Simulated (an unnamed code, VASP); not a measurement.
# Pt (S9(221) boundary in fcc Pt, shift (0.25, 0.5)) in two plane-wave programs, part 3 of 3

Wanted: the spread between two codes on one cell, functional and k mesh. Of the first pair: The structure shown is the start of the unnamed-code relaxation below; VASP solves that cell, so the two are compared at the walk's first step.

VASP 6.6.1 and the unnamed code.

So far. Step 4 (Differences): The forces differ by 9.4 meV/Å r.m.s., which is 1.8 % of the r.m.s. force of 0.510 eV/Å (both taken over all components). Step 5 (unnamed code: relaxation, PBE): This is the run of step 2 again, met here at its other cell.

**6. VASP: single point, PBE, relaxed atoms in a fixed cell, pair 2**

Level of this step: PBE; plane waves and PAW (Pt) (VASP).

The same cell, functional, mesh and smearing now go to VASP, with its own data sets.

File INCAR:

```
SYSTEM = Pt
PREC = Accurate
ENCUT = 400
EDIFF = 1E-06
NELM = 120
ISMEAR = -1
SIGMA = 0.1
LREAL = .FALSE.
ALGO = Normal
GGA = PE
NBANDS = 168
LASPH = .TRUE.
LORBIT = 11
LWAVE = .FALSE.
LCHARG = .FALSE.
ISIF = 2
GGA_COMPAT = .FALSE.
KPAR = 4
```

File POSCAR:

```
Pt
1.0
    2.7731313745      0.0000000000      0.0000000000
    0.0000000000      8.3193941234      0.0000000000
    0.0000000000      0.0000000000     30.6553666657
Pt
29
Direct
    0.5000000002      0.3888888890      0.1631035784
    0.0000000002      0.6666666667      0.1844255655
    0.5000000002      0.9444444445      0.2057475526
    0.0000000002      0.2222222223      0.2270695398
    0.5000000002      0.5000000001      0.2483915269
    0.0011511512      0.7840883240      0.2723629150
    0.5014400569      0.0677140489      0.2934932768
    0.0017693210      0.3451069111      0.3158903091
    0.5019782469      0.6236669454      0.3371194041
    0.0024480746      0.9094551895      0.3584191140
    0.5028088007      0.1873247291      0.3829703375
    0.0024617591      0.4701910490      0.4046710404
    0.5027287698      0.7417139548      0.4232183182
    0.0025867382      0.0180565687      0.4494119567
    0.5014355591      0.3055019913      0.4680926533
    0.5034060281      0.8047203937      0.5060810879
    0.0041388481      0.5187049277      0.5251966570
    0.5051889681      0.2422770111      0.5505156950
    0.0053944859      0.9703688442      0.5691231991
    0.5063746674      0.6891538695      0.5915612782
    0.0066595798      0.4094765408      0.6157141486
    0.5069954094      0.1228249665      0.6359555665
    0.0072604673      0.8499471751      0.6593316737
    0.5073277812      0.5739709741      0.6799516118
    0.0074966061      0.2883354899      0.6996794547
    0.5074018911      0.0010697924      0.7282390408
    0.0073986660      0.7303638164      0.7485437307
    0.5073637760      0.4650789035      0.7678729784
    0.0072899375      0.1939793399      0.7838464838
```

File KPOINTS:

```
Automatic mesh
0
Gamma
8 3 1
0 0 0
```

Potentials, in the order of the species: Pt (PBE family, release 64).

Started as:

```
mpirun -np 4 vasp_std
```

What it wrote:

```text
[banner, memory and clock lines left out]
running    4 mpi-ranks, on    1 nodes
[...]
[... a notice as in an earlier step ...]

 LDA part: xc-table for (Slater+PW92), standard interpolation
 POSCAR, INCAR and KPOINTS ok, starting setup
[...]
entering main loop
       N       E                     dE             d eps       ncg     rms          rms(c)
DAV:   1     0.171210866129E+04    0.17121E+04   -0.12305E+05  4408   0.129E+03
DAV:   2    -0.713507987597E+02   -0.17835E+04   -0.16810E+04  4880   0.300E+02
DAV:   3    -0.176378021430E+03   -0.10503E+03   -0.94191E+02  5632   0.606E+01
DAV:   4    -0.182768349460E+03   -0.63903E+01   -0.59411E+01  5776   0.133E+01
[...]
DAV:  52    -0.171816516143E+03   -0.29706E-05   -0.16492E-07  2360   0.881E-04    0.173E-03
DAV:  53    -0.171816517967E+03   -0.18237E-05   -0.18329E-07  2408   0.967E-04    0.146E-03
DAV:  54    -0.171816518330E+03   -0.36354E-06   -0.77594E-08  2336   0.611E-04
   1 F= -.17181652E+03 E0= -.17101281E+03  d E =-.160742E+01
```

Parts of OUTCAR (step 6):

```text
  Total       -8.0830707     -9.8784546     -1.2757676      0.0083163     -0.9536706     -0.1096240
  in kB      -18.3112631    -22.3784979     -2.8901042      0.0188397     -2.1604305     -0.2483404
  external PRESSURE =     -14.5266217 kB  Pullay stress =       0.0000000 kB

 POSITION                                       TOTAL-FORCE (eV/Angst)
 -----------------------------------------------------------------------------------
      1.38657      3.23532      5.00000        -0.000640      0.315311      0.386504
      0.00000      5.54626      5.65363        -0.001363      0.321936     -0.146847
      1.38657      7.85721      6.30727         0.001601     -0.276299     -0.188365
      0.00000      1.84875      6.96090         0.005597     -0.487615     -0.628683
      1.38657      4.15970      7.61453         0.009080      0.139491      0.636398
      0.00319      6.52314      8.34939        -0.001946     -0.000054     -0.000225
      1.39056      0.56334      8.99714        -0.000781      0.000075     -0.000871
      0.00491      2.87108      9.68373        -0.002394      0.001761     -0.005294
      1.39205      5.18853     10.33452        -0.000552      0.001402      0.000159
      0.00679      7.56612     10.98747        -0.003315      0.002122      0.001369
      1.39435      1.55843     11.74010        -0.005378     -0.001558     -0.002603
      0.00683      3.91170     12.40534        -0.002670     -0.002074     -0.005193
      1.39413      6.17061     12.97391        -0.002479      0.002693      0.004045
      0.00717      0.15022     13.77689        -0.000160      0.000839     -0.002065
[...]
-----------------------------------------------------------------------------------
    total drift:                                0.001496      0.000753      0.000414

  FREE ENERGIE OF THE ION-ELECTRON SYSTEM (eV)
  ---------------------------------------------------
  free  energy   TOTEN  =      -171.8165183302 eV

  energy  without entropy=     -170.2090962289  energy(sigma->0) =     -171.01280728

[... 2 parts as in an earlier step ...]

[... 1 further part left out ...]
[key lines of the parts left out:]
E-fermi :   4.7783
```

**7. Side by side**

What differs besides the data sets and the points named for the pairs above, as far as they apply: the data sets hold 522 valence electrons in the unnamed code (on its PAW soft_1 files) and 290 in VASP. Total energies have different zeros and are not compared.

Forces on 7 of the 29 atoms, those with the largest forces and the largest differences (eV/Å; atoms numbered as in POSCAR):

| atom | unnamed code x, y, z | VASP x, y, z |
| --- | --- | --- |
| Pt1 | -0.001, 0.313, 0.368 | -0.001, 0.315, 0.387 |
| Pt2 | -0.001, 0.329, -0.165 | -0.001, 0.322, -0.147 |
| Pt3 | 0.002, -0.275, -0.208 | 0.002, -0.276, -0.188 |
| Pt4 | 0.006, -0.492, -0.640 | 0.006, -0.488, -0.629 |
| Pt5 | 0.009, 0.141, 0.647 | 0.009, 0.139, 0.636 |
| Pt28 | 0.000, 0.001, -0.002 | 0.000, -0.002, -0.020 |
| Pt29 | 0.001, -0.003, 0.000 | 0.001, 0.003, -0.023 |

The forces differ by 5.7 meV/Å r.m.s., which is 4.3 % of the r.m.s. force of 0.133 eV/Å (both taken over all components).

**8. What came out**

```json
{
  "r.m.s. force difference (single point, PBE, start cell, pair 1)": "1.8 % of the r.m.s. force",
  "r.m.s. force difference (single point, PBE, relaxed atoms in a fixed cell, pair 2)": "5.7 meV/Å"
}
```

**Reading.** The r.m.s. force difference is 1.8 % of the r.m.s. force (single point, PBE, start cell, pair 1), within the 3 % picked in this series as the mark of a large difference. The data sets hold unlike numbers of valence electrons (522 in the unnamed code and 290 in VASP), so part of the differences may come from the potentials. How closely two codes agree says nothing of how well the functional describes the real material.

[Lines on the potential files, build, host, timing and source positions are cut from VASP's logs without a mark.]

[Logs are printed without paths, hosts, clocks, repeated set-up lines and the standing remarks that a program may print on its own settings, such as how far it seeks lower states.]

[Hosts, paths, dates, database ids (printed as entryN), source tags and the programs' standing remarks are cut or masked in the printed files.]

[VASP runs that did not converge can be left out without a line of their own.]
